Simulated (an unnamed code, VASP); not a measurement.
# Cross-check of AlHNF (H-AlN-F chair monolayer) between VASP and the unnamed code, part 2 of 2

One calculation is typed for both programs; each brings its own data sets and cutoff. How far apart do they land?  The cell is taken from a series of runs on this material, whose earlier steps may have relaxed or scaled it; both programs get it as it stands.

VASP 6.6.1 and the unnamed code.

So far: Starting point; the unnamed code: relaxation, PBE with D3(BJ).

## Step 3: VASP: single point, PBE with D3(BJ)

Level of this step: PBE with D3(BJ); plane waves and PAW (F, N, Al, H) (VASP).

The same cell, functional, mesh and smearing now go to VASP, with its own data sets and cutoff.

Lines of VASP's logs that name or quote its potential files are left out.

INCAR reads:

```
SYSTEM = AlHNF
PREC = Accurate
ENCUT = 520
EDIFF = 1E-06
NELM = 120
ISMEAR = -1
SIGMA = 0.05
LREAL = .FALSE.
ALGO = Normal
GGA = PE
IVDW = 12
NBANDS = 14
LORBIT = 11
LWAVE = .FALSE.
LCHARG = .FALSE.
ISIF = 2
LDIPOL = .TRUE.
IDIPOL = 3
DIPOL = 0.5 0.5 0.498
LVHAR = .TRUE.
LASPH = .TRUE.
GGA_COMPAT = .FALSE.
EFERMI = MIDGAP
NELMDL = -8
```

POSCAR reads:

```
AlHNF
1.0
    3.1680000000      0.0000000000      0.0000000000
   -1.5840000000      2.7435680000      0.0000000000
    0.0000000000      0.0000000000     37.8400000000
F N Al H
1 1 1 1
Direct
    0.6666667274      0.3333334548      0.4545454545
    0.6666667274      0.3333334548      0.4883720930
    0.3333334548      0.6666669097      0.5052854123
    0.3333334548      0.6666669097      0.5454545455
```

KPOINTS reads:

```
Automatic mesh
0
Gamma
12 12 1
0 0 0
```

Potentials, in the order of the species: F, N, Al and H (PBE family, release 64).

On the command line:

```sh
$ mpirun -np 1 vasp_std
```

Numbers of over 12 decimals in the logs are rounded to 6 here.

The log of the run:

```text
[banner, memory and clock lines left out]
running    1 mpi-ranks, on    1 nodes
 distrk:  each k-point on    1 cores,    1 groups
 distr:  one band on    1 cores,    1 groups

 POSCAR found type information on POSCAR F N AlH
 POSCAR found :  4 types and       4 ions
 LDA part: xc-table for (Slater+PW92), standard interpolation
 POSCAR, INCAR and KPOINTS ok, starting setup
 FFT: planning ... GRIDC
 FFT: planning ... GRID_SOFT
 FFT: planning ... GRID
 WAVECAR not read
 entering main loop
       N       E                     dE             d eps       ncg     rms          rms(c)
DAV:   1     0.122696073902E+03    0.12270E+03   -0.56855E+03   636   0.770E+02
DAV:   2    -0.313771003174E+01   -0.12583E+03   -0.11490E+03   928   0.169E+02
DAV:   3    -0.197588515684E+02   -0.16621E+02   -0.16316E+02   776   0.775E+01
DAV:   4    -0.201125429877E+02   -0.35369E+00   -0.35293E+00   634   0.128E+01
DAV:   5    -0.201199792941E+02   -0.74363E-02   -0.74317E-02   736   0.159E+00
DAV:   6    -0.201202593144E+02   -0.28002E-03   -0.28000E-03   686   0.298E-01
DAV:   7    -0.201202689347E+02   -0.96203E-05   -0.96200E-05   764   0.506E-02
DAV:   8    -0.201202692729E+02   -0.33816E-06   -0.33813E-06   624   0.916E-03    0.942E+00
DAV:   9    -0.184337286678E+02    0.16865E+01   -0.26417E+00   730   0.140E+01    0.444E+00
DAV:  10    -0.181941720657E+02    0.23956E+00   -0.62146E-01   694   0.668E+00    0.200E+00
DAV:  11    -0.181779908368E+02    0.16181E-01   -0.12033E-01   700   0.315E+00    0.498E-01
DAV:  12    -0.181779557752E+02    0.35062E-04   -0.11823E-02   706   0.114E+00    0.226E-01
DAV:  13    -0.181779581341E+02   -0.23589E-05   -0.18381E-03   694   0.380E-01    0.642E-02
DAV:  14    -0.181779548409E+02    0.32932E-05   -0.16195E-04   736   0.128E-01    0.321E-02
[...]
DAV:  19    -0.181786625555E+02   -0.55429E-04   -0.35536E-06   682   0.137E-02    0.207E-03
DAV:  20    -0.181787177301E+02   -0.55175E-04   -0.14700E-06   584   0.103E-02    0.139E-03
DAV:  21    -0.181787500207E+02   -0.32291E-04   -0.46445E-07   520   0.458E-03    0.788E-04
DAV:  22    -0.181787688612E+02   -0.18841E-04   -0.36434E-07   506   0.314E-03    0.446E-04
DAV:  23    -0.181787797629E+02   -0.10902E-04   -0.24684E-07   500   0.232E-03    0.228E-04
DAV:  24    -0.181787832131E+02   -0.34502E-05   -0.45411E-08   524   0.137E-03    0.166E-04
DAV:  25    -0.181787850769E+02   -0.18638E-05   -0.24908E-08   518   0.885E-04    0.975E-05
DAV:  26    -0.181787860432E+02   -0.96633E-06   -0.98382E-09   524   0.518E-04
   1 F= -.18492073E+02 E0= -.18492073E+02  d E =-.177531E-16
```

OUTCAR, selected parts (step 3):

```text
ion  position               nearest neighbor table
   1  0.667  0.333  0.455-   2 1.28
   2  0.667  0.333  0.488-   1 1.28   3 1.94   3 1.94   3 1.94
   3  0.333  0.667  0.505-   4 1.52   2 1.94   2 1.94   2 1.94
   4  0.333  0.667  0.545-   3 1.52

  LATTYP: Found a hexagonal cell.
 ALAT       =     3.1680000000
 C/A-ratio  =    11.9444444444

 Subroutine GETGRP returns: Found  6 space group operations
 (whereof  6 operations were pure point group operations)

The static configuration has the point symmetry C_3v.

 Found     19 irreducible k-points:

   k-points           NKPTS =     19   k-points in BZ     NKDIM =     19   number of bands    NBANDS=     14

   dimension x,y,z NGX =    24 NGY =   24 NGZ =  288
   dimension x,y,z NGXF=    48 NGYF=   48 NGZF=  576

   ENCUT  =  520.0 eV  38.22 Ry    6.18 a.u.   5.89  5.89 70.36*2*pi/ulx,y,z

   NELECT =      16.0000    total number of electrons

 k-points in reciprocal lattice and weights: Automatic mesh
   0.00000000  0.00000000  0.00000000       0.007
   0.08333333  0.00000000  0.00000000       0.042
   0.16666667  0.00000000  0.00000000       0.042
   0.25000000  0.00000000  0.00000000       0.042
   0.33333333  0.00000000  0.00000000       0.042
   0.41666667  0.00000000  0.00000000       0.042
   0.50000000  0.00000000  0.00000000       0.021
   0.08333333  0.08333333  0.00000000       0.042
   0.16666667  0.08333333  0.00000000       0.083
[...]
0.33333333  0.25000000  0.00000000       0.083
   0.33333333  0.33333333  0.00000000       0.014

 dipolmoment           0.000000      0.000000      0.060162 electrons x Angstroem

 average (electrostatic) potential at core
       1 -86.7887       2 -74.9028       3 -84.2057       4 -39.3235

 E-fermi :  -4.2076

 k-point     1 :       0.0000    0.0000    0.0000
  band No.  band energies     occupation
    ...
      4     -12.0647      2.00000
      5     -12.0647      2.00000
      6      -8.4131      2.00000
      7      -6.1190      2.00000
      8      -6.1190      2.00000
      9      -2.4091      0.00000
     10      -0.0832      0.00000
     11       0.5424      0.00000
     12       0.7510      0.00000
     13       1.1629      0.00000
    ...

 k-point     2 :       0.0833    0.0000    0.0000
  band No.  band energies     occupation
    ...
      4     -12.1711      2.00000
      5     -12.0890      2.00000
      6      -8.3689      2.00000
      7      -6.3216      2.00000
      8      -6.1612      2.00000
      9      -2.1454      0.00000
     10       0.0670      0.00000
     11       0.6673      0.00000
     12       0.8840      0.00000
     13       1.3008      0.00000
    ...

 k-point     3 :       0.1667    0.0000    0.0000
  band No.  band energies     occupation
    ...
      4     -12.4498      2.00000
      5     -12.1547      2.00000
      6      -8.2898      2.00000
      7      -6.7296      2.00000
      8      -6.2714      2.00000
      9      -1.5294      0.00000
     10       0.4125      0.00000
     11       1.0382      0.00000
     12       1.2864      0.00000
     13       1.7128      0.00000
    ...

 Edisp (eV)   -0.31329

  Total      -0.04396    -0.04396    13.93369    -0.00000     0.00000     0.00000
  in kB      -0.21416    -0.21416    67.87730    -0.00000     0.00000     0.00000
  external pressure =       22.48 kB  Pullay stress =        0.00 kB

  energy-cutoff  :      520.00
  volume of cell :      328.89
      direct lattice vectors                 reciprocal lattice vectors
     3.168000000  0.000000000  0.000000000     0.315656566  0.182244435  0.000000000
    -1.584000000  2.743568000  0.000000000     0.000000000  0.364488870  0.000000000
     0.000000000  0.000000000 37.840000000     0.000000000  0.000000000  0.026427061

 POSITION                                       TOTAL-FORCE (eV/Angst)
 -----------------------------------------------------------------------------------
      1.58400      0.91452     17.20000         0.000000      0.000000     -9.240991
      1.58400      0.91452     18.48000         0.000000     -0.000000      7.928640
     -0.00000      1.82905     19.12000        -0.000000      0.000000      0.423609
     -0.00000      1.82905     20.64000        -0.000000      0.000000      0.888742
 -----------------------------------------------------------------------------------
    total drift:                                0.000000     -0.000939     -0.000677

  FREE ENERGIE OF THE ION-ELECTRON SYSTEM (eV)
  ---------------------------------------------------
  free  energy   TOTEN  =       -18.4920734494 eV

  energy  without entropy=      -18.4920734494  energy(sigma->0) =      -18.49207345

 vacuum level on the upper side and lower side of the slab         1.823         0.570

 total charge
# of ion       s       p       d       tot
------------------------------------------
    1        1.752   4.403   0.000   6.154
    2        1.231   2.617   0.000   3.848
    3        0.401   0.450   0.000   0.852
    4        0.573   0.009   0.000   0.581
--------------------------------------------------
tot          3.957   7.479   0.000  11.436

[... 3 further parts left out ...]
```

The gap is read on the k-mesh alone, so it is an upper bound where the band edges lie off the mesh.

## Step 4: Comparison

Known differences besides the PAW data sets themselves: the unnamed code cuts the interaction across the vacuum, VASP repeats the sheet with a dipole correction; the cutoff is 420 eV in the unnamed code and 520 eV in VASP. Total energies have different zeros and are not compared.

Forces (eV/Å; atoms numbered as in POSCAR):

```tsv
atom	unnamed code x, y, z	VASP x, y, z
F1	0.000, 0.000, -8.637	0.000, 0.000, -9.241
N2	0.000, 0.000, 7.329	0.000, 0.000, 7.929
Al3	0.000, 0.000, 0.423	0.000, 0.000, 0.424
H4	0.000, 0.000, 0.885	0.000, 0.000, 0.889
```

The forces differ by 246 meV/Å r.m.s., which is 7.0 % of the r.m.s. force of 3.53 eV/Å (both taken over all components).

## Step 5: Results

```
r.m.s. force difference (single point, PBE with D3(BJ)) : 7.0 % of the r.m.s. force
```

What this shows: The r.m.s. force difference is 7.0 % of the r.m.s. force (single point, PBE with D3(BJ)), beyond the 3 % picked in this series as the mark of a large difference. No further run finished for the single point, PBE with D3(BJ) pair, so its cause stays open. 1 further run on this material is not shown. Differences of this kind measure data sets and numerical settings, not the functional's error against experiment.

[Lines on the potential files, build, host, timing and source positions are cut from VASP's logs without a mark.]

[Logs are printed without paths, hosts, clocks, repeated set-up lines and the standing remarks that a program may print on its own settings, such as how far it seeks lower states.]

[Hosts, paths, dates, database ids (printed as entryN), source tags and the programs' standing remarks are cut or masked in the printed files.]
